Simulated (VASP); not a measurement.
A cell of KF (rock salt) near equilibrium:

```
CELL_PARAMETERS angstrom
      0.00000     2.71031     2.71031
      2.71031     0.00000     2.71031
      2.71031     2.71031     0.00000
ATOMIC_POSITIONS crystal
  K  0.00000 0.00000 0.00000
  F  0.50000 0.50000 0.50000
```

Level of theory: PBE GGA, VASP's PBE PAW potentials (set 64) (plane waves; VASP).

```
run               ΔE (meV/atom)    σxx    σyy    σzz  largest shear component, with its sign (GPa)  gap (eV)
----------------  -------------  -----  -----  -----  --------------------------------------------  --------
as it is                    0.0  -0.02  -0.02  -0.02                                          0.00      5.95
after one change            0.8  -0.02  -0.02  -0.04                                          0.41      5.93
```
Stress is in GPa, positive when the cell is compressed; gaps are those on the k-mesh, and 0.00 means metallic.

Task: Which change was made?
(A) shear strain γ_xy = -3.0 %
(B) isotropic strain of +2.0 %
(C) uniaxial strain of +2.0 % along z

Result: A, shear strain γ_xy = -3.0 %

The compound is KF in the rock salt structure.
